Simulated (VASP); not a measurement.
# BaHg (Pm-3m) in VASP: further runs, part 2 of 2

VASP 6.6.1. Earlier steps stand in the parts before.

### 3 Relaxation of cell and atoms, r2SCAN, target pressure 20 GPa, at which the enthalpy is minimised

File POSCAR:

```
BaHg
1.0
    4.1800000000      0.0000000000      0.0000000000
    0.0000000000      4.1800000000      0.0000000000
    0.0000000000      0.0000000000      4.1800000000
Ba Hg
1 1
Direct
    0.0000000000      0.0000000000      0.0000000000
    0.5000000000      0.5000000000      0.5000000000
```

File INCAR.step1:

```
ALGO     = Normal         # electronic algorithm
EDIFF    = 1E-5           # SCF threshold, eV
EDIFFG   = -0.005         # ionic threshold
ENCUT    = 550            # plane-wave cutoff, eV
GGA      = PE             # functional
GGA_COMPAT= False        
IBRION   = 2              # ionic algorithm
ISIF     = 3              # what is computed and relaxed
ISMEAR   = -1             # smearing method
LASPH    = True           # aspherical terms in the spheres
LCHARG   = False          # write CHGCAR
LREAL    = False          # projectors in reciprocal space
LWAVE    = True           # write WAVECAR
NELM     = 120            # most SCF steps
NELMIN   = 4            
NSW      = 100            # ionic steps
PREC     = Accurate       # precision mode
SIGMA    = 0.05           # smearing width, eV
```

File INCAR.step2:

```
ALGO     = Normal         # electronic algorithm
EDIFF    = 1E-7           # SCF threshold, eV
EDIFFG   = -0.03          # ionic threshold
ENCUT    = 550            # plane-wave cutoff, eV
GGA_COMPAT= False        
IBRION   = 2              # ionic algorithm
ISIF     = 3              # what is computed and relaxed
ISMEAR   = -1             # smearing method
ISTART   = 1            
LASPH    = True           # aspherical terms in the spheres
LCHARG   = False          # write CHGCAR
LMIXTAU  = True         
LREAL    = False          # projectors in reciprocal space
LWAVE    = False          # write WAVECAR
METAGGA  = R2SCAN         # meta-GGA
NELM     = 120            # most SCF steps
NELMIN   = 4            
NSW      = 80             # ionic steps
PREC     = Accurate       # precision mode
PSTRESS  = 200.0        
SIGMA    = 0.05           # smearing width, eV
```

File KPOINTS:

```
k-points
0
Gamma
  5 5 5
```

Potentials or basis: VASP PAW PBE potentials, release 64 (Ba_sv, Hg_sv_GW).

Launch:

```bash
> cat potpaw_PBE.64/Ba_sv/POTCAR potpaw_PBE.64/Hg_sv_GW/POTCAR > POTCAR
> cp INCAR.step1 INCAR
> mpirun -np 1 vasp_std > vasp.out
> cp INCAR.step2 INCAR
> mpirun -np 1 vasp_std > vasp.out
```

OUTCAR:

```text
EDIFF = 1E-7
   EDIFFG = -0.03
   ENCUT = 550
   IBRION = 2
   ISIF = 3
   ISMEAR = -1
   ISTART = 1
   LASPH = True
   LREAL = False
   METAGGA = R2SCAN
   NELM = 120
   NELMIN = 4
   NSW = 80
   PREC = Accurate
   PSTRESS = 200.0

 ion  position               nearest neighbor table
   1  0.000  0.000  0.000-   2 3.62   2 3.62   2 3.62   2 3.62   2 3.62   2 3.62   2 3.62   2 3.62

   2  0.500  0.500  0.500-   1 3.62   1 3.62   1 3.62   1 3.62   1 3.62   1 3.62   1 3.62   1 3.62

  LATTYP: Found a simple cubic cell.
 ALAT       =     4.1800000000

  Lattice vectors:

 A1 = (   4.1800000000,   0.0000000000,   0.0000000000)
 A2 = (   0.0000000000,   4.1800000000,   0.0000000000)
 A3 = (   0.0000000000,   0.0000000000,   4.1800000000)

Analysis of symmetry for initial positions (statically):
=====================================================================
 Subroutine PRICEL returns:
 Original cell was already a primitive cell.

 Routine SETGRP: Setting up the symmetry group for a
 simple cubic supercell.

 Subroutine GETGRP returns: Found 48 space group operations
 (whereof 48 operations were pure point group operations)
 out of a pool of 48 trial point group operations.

The static configuration has the point symmetry O_h .

Analysis of symmetry for dynamics (positions and initial velocities):
[... 113 lines left out ...]
   IALGO  =     38    algorithm
   IMIX   =      4    mixing-type and parameters
     AMIX     =   0.40;   BMIX     =  1.00
     AMIX_MAG =   1.60;   BMIX_MAG =  1.00
  volume/ion in A,a.u.               =      36.52       246.43
  Fermi-wavevector in a.u.,A,eV,Ry     =   1.216949  2.299700 20.149743  1.480964
  Thomas-Fermi vector in A             =   2.352286
   LORBIT       =      0    0 simple, 1 ext, 2 COOP (PROOUT), +10 PAW based schemes
   METAGGA = R2SCAN    functional components
   LHFCALC =     F    Hartree Fock is set to
   AEXX    =    0.0000 exact exchange contribution
   IVDW    =     0    specifies the selected vdW correction
   LEPSILON=     F    determine dielectric tensor
   LRPA    =     F    only Hartree local field effects (RPA)
 conjugate gradient relaxation of ions
 non-spin polarized calculation
  energy-cutoff  :      550.00
  volume of cell :       73.03
 maximum number of plane-waves:      2164
 NGX is ok and might be reduce to    32
   NGX = 15   NGY = 15   NGZ = 15

--------------------------------------- Ionic step        1  -------------------------------------------

 number of electron      30.0000005 magnetization

 Free energy of the ion-electron system (eV)
  ---------------------------------------------------
  ext. energy  EPLUGINS =         0.00000000
  ---------------------------------------------------
  free energy    TOTEN  =       -76.86805468 eV

  energy without entropy =      -76.85317426  energy(sigma->0) =      -76.86061447

 E-fermi :   3.7228     XC(G=0):  -9.7596

 val. band max:        3.6680162372   @ k =   0.4000   0.4000   0.0000
 cond. band min:       3.8267224155   @ k =   0.4000   0.4000   0.4000
 fundamental gap:      0.1587061783
 Fermi energy:         3.7228364064
[... 596 lines left out ...]
--------------------------------------- Ionic step        5  -------------------------------------------

 number of electron      30.0000012 magnetization

 Free energy of the ion-electron system (eV)
  ---------------------------------------------------
  ext. energy  EPLUGINS =         0.00000000
  ---------------------------------------------------
  free energy    TOTEN  =       -75.91134239 eV

  energy without entropy =      -75.89573070  energy(sigma->0) =      -75.90353654

 E-fermi :   6.3557     XC(G=0): -11.5270

 val. band max:        6.0170434760   @ k =   0.4000   0.4000   0.2000
 cond. band min:       6.4302517400   @ k =   0.4000   0.2000   0.2000
 fundamental gap:      0.4132082640
 Fermi energy:         6.3556740437
[... 251 lines left out ...]
  energy  without entropy=      -75.8957306992  energy(sigma->0) =      -75.90353654

  enthalpy is  TOTEN    =       -69.4044291858 eV   P V=        6.5069132046

 reached required accuracy - stopping structural energy minimisation
```

OUTCAR.step1:

```text
EDIFF = 1E-5
   EDIFFG = -0.005
   ENCUT = 550
   GGA = PE
   IBRION = 2
   ISIF = 3
   ISMEAR = -1
   LASPH = True
   LREAL = False
   NELM = 120
   NELMIN = 4
   NSW = 100
   PREC = Accurate

[... 296 lines left out ...]
 fundamental gap:      0.1745203844
 Fermi energy:         3.5504631374

 k-point     1 :       0.0000    0.0000    0.0000
  band No.  band energies     occupation
      1    -111.7777      2.00000
      2     -60.0937      2.00000
      3     -60.0937      2.00000
      4     -60.0937      2.00000
      5     -25.0219      2.00000
      6     -10.0471      2.00000
[... 238 lines left out ...]
  FREE ENERGIE OF THE ION-ELECTRON SYSTEM (eV)
  ---------------------------------------------------
  free  energy   TOTEN  =        -3.1395727204 eV

  energy  without entropy=       -3.1242182606  energy(sigma->0) =       -3.13189549

 reached required accuracy - stopping structural energy minimisation
```

OSZICAR.step1:

```text
N       E                     dE             d eps       ncg     rms          rms(c)
DAV:   1     0.367192502833E+03    0.36719E+03   -0.18962E+04   444   0.175E+03
DAV:   2     0.453215167933E+02   -0.32187E+03   -0.30056E+03   388   0.645E+02
DAV:   3    -0.101937742277E+01   -0.46341E+02   -0.44489E+02   581   0.190E+02
[... 27 lines left out ...]
DAV:   2    -0.313981001762E+01    0.84472E-02   -0.35040E-02   505   0.309E+00    0.153E-01
DAV:   3    -0.313955861105E+01    0.25141E-03   -0.18978E-03   563   0.617E-01    0.972E-02
DAV:   4    -0.313955884432E+01   -0.23327E-06   -0.16412E-04   535   0.117E-01    0.422E-02
DAV:   5    -0.313957232310E+01   -0.13479E-04   -0.73068E-05   499   0.900E-02    0.257E-02
DAV:   6    -0.313957272036E+01   -0.39726E-06   -0.37660E-06   226   0.350E-02
   4 F= -.31395727E+01 E0= -.31318955E+01  d E =-.353156E-02
```

It took 5.4 min on 1 thread of Intel Xeon Platinum 8259CL at 2.50GHz (Skylake/Cascade Lake), shared host; peak memory 0.22 GiB.

What came out:

```yaml
Free_energy: -75.9113 eV
Relaxed_volume: 26.06 Å³/atom
Relaxed_cell: a = 3.736 Å, b = 3.736 Å, c = 3.736 Å, α = 90.00°, β = 90.00°, γ = 90.00°
Space_group_after_relaxing_to_0.1_Å: Pm-3m (No. 221)
Energy_change_on_relaxing_the_run_minimises_the_enthalpy: +478.4 meV/atom
Ionic_steps: 5
Pressure_after_relaxing: 20.0 GPa
Band_gap_on_the_k_mesh: zero (bands 15 and 16 overlap by 2.86 eV)
```

Step by step:
| step | energy change (eV) | largest force (eV/Å) | pressure (GPa) | volume (Å³) |
| --- | --- | --- | --- | --- |
| 1 | 0.0000 | 0.0000 | -0.13 | 73.03 |
| 2 | 6.9619 | 0.0000 | 115.17 | 34.49 |
| 3 | 0.7284 | 0.0000 | 16.39 | 54.14 |
| 4 | 0.8664 | 0.0000 | 18.59 | 52.88 |
| 5 | 0.9567 | 0.0000 | 20.02 | 52.13 |

Final structure:
```yaml
crystal:
  lattice:
    - [3.73553, 0.00000, 0.00000]
    - [0.00000, 3.73553, 0.00000]
    - [0.00000, 0.00000, 3.73553]
  atoms:
    - { symbol: Ba, position: [0.00000, 0.00000, 0.00000] }
    - { symbol: Hg, position: [0.50000, 0.50000, 0.50000] }
```

Levels at points of the mesh, in eV from the Fermi level:
```csv
k point,band 10,band 11,band 12,band 13,band 14,band 15,band 16,band 17,band 18,band 19
"(0.00, 0.00, 0.00)",-8.82,-8.23,-8.23,-8.23,-7.62,0.76,0.76,5.35,5.35,5.35
```

Caveat: the cell is relaxed towards a set pressure, so the run minimises the enthalpy, not the energy; the volume moved by over 15 % at a fixed basis, so the end points are rough; the PAW data sets were made with another functional, which shifts forces and pressure a little; spin-orbit coupling is left out, which moves the levels of the heavy elements.

### 4 Relaxation of cell and atoms, r2SCAN, target pressure 30 GPa, at which the enthalpy is minimised

POSCAR is that of step 3.

File INCAR.step1:

```
SYSTEM = BaHg
ALGO = Normal
EDIFF = 1E-5
EDIFFG = -0.005
ENCUT = 550
GGA = PE
GGA_COMPAT = .FALSE.
IBRION = 2
ISIF = 3
ISMEAR = -1
LASPH = .TRUE.
LCHARG = .FALSE.
LREAL = .FALSE.
LWAVE = .TRUE.
NELM = 120
NELMIN = 4
NSW = 100
PREC = Accurate
SIGMA = 0.05
```

File INCAR.step2:

```
SYSTEM = BaHg
ALGO = Normal
EDIFF = 1E-7
EDIFFG = -0.03
ENCUT = 550
GGA_COMPAT = .FALSE.
IBRION = 2
ISIF = 3
ISMEAR = -1
ISTART = 1
LASPH = .TRUE.
LCHARG = .FALSE.
LMIXTAU = .TRUE.
LREAL = .FALSE.
LWAVE = .FALSE.
METAGGA = R2SCAN
NELM = 120
NELMIN = 4
NSW = 80
PREC = Accurate
PSTRESS = 300.0
SIGMA = 0.05
```

File KPOINTS:

```
k-points
0
G
  5 5 5
  0 0 0
```

Launch:

```bash
> cat potpaw_PBE.64/Ba_sv/POTCAR potpaw_PBE.64/Hg_sv_GW/POTCAR > POTCAR
> cp INCAR.step1 INCAR
> mpirun -np 1 vasp_std > vasp.out
> cp INCAR.step2 INCAR
> mpirun -np 1 vasp_std > vasp.out
```

Wall time 8.1 min (1 thread of AMD EPYC 7R43 (Zen 3), shared host); peak memory 0.2 GiB.

The run converged. Its results:

```yaml
Free_energy: -75.3240 eV
Relaxed_volume: 24.14 Å³/atom
Relaxed_cell: a = 3.641 Å, b = 3.641 Å, c = 3.641 Å, α = 90.00°, β = 90.00°, γ = 90.00°
Space_group_after_relaxing_to_0.1_Å: Pm-3m (No. 221)
Energy_change_on_relaxing_the_run_minimises_the_enthalpy: +772.0 meV/atom
Ionic_steps: 6
Pressure_after_relaxing: 29.9 GPa
Band_gap_on_the_k_mesh: zero (bands 15 and 16 overlap by 3.20 eV)
```

The path:
```
step  energy change (eV)  largest force (eV/Å)  pressure (GPa)  volume (Å³)
   1              0.0000                0.0000           -0.13        73.03
   2             28.2730                0.0000          570.07        21.84
   3              0.1813                0.0000            6.38        62.21
   4              0.5291                0.0000           13.06        56.32
   5              1.7709                0.0000           33.11        47.11
   6              1.5441                0.0000           29.87        48.27
```

Final structure:
```yaml
crystal:
  lattice:
    - [3.64109, 0.00000, 0.00000]
    - [0.00000, 3.64109, 0.00000]
    - [0.00000, 0.00000, 3.64109]
  atoms:
    - { symbol: Ba, position: [0.00000, 0.00000, 0.00000] }
    - { symbol: Hg, position: [0.50000, 0.50000, 0.50000] }
```

Levels at points of the mesh, in eV from the Fermi level:
```tsv
k point	band 10	band 11	band 12	band 13	band 14	band 15	band 16	band 17	band 18	band 19
(0.00, 0.00, 0.00)	-9.11	-8.39	-8.39	-8.39	-7.77	0.77	0.77	5.84	5.84	6.85
```

Caveat: the cell is relaxed towards a set pressure, so the run minimises the enthalpy, not the energy; the volume moved by over 15 % at a fixed basis, so the end points are rough; the PAW data sets were made with another functional, which shifts forces and pressure a little; spin-orbit coupling is left out, which moves the levels of the heavy elements.

### 5 The runs side by side

```csv
cell,gap on the mesh (eV),pressure (GPa)
relaxed to 10 GPa,none,10.1
relaxed to 20 GPa,none,20.0
relaxed to 30 GPa,none,29.9
```

Alike in all rows: task relaxation of cell and atoms; level r2SCAN; potentials or basis VASP PAW PBE potentials, release 64 (Ba_sv, Hg_sv_GW); no spin polarisation; k mesh 5 × 5 × 5; cutoff (eV) 550; smearing fermi-dirac 0.05 eV.

Caveats: the cell is relaxed towards a set pressure, so the run minimises the enthalpy, not the energy; the volume moved by over 15 % at a fixed basis, so the end points are rough; the PAW data sets were made with another functional, which shifts forces and pressure a little; spin-orbit coupling is left out, which moves the levels of the heavy elements.

Absolute energies hang on the potentials; compare differences alone.
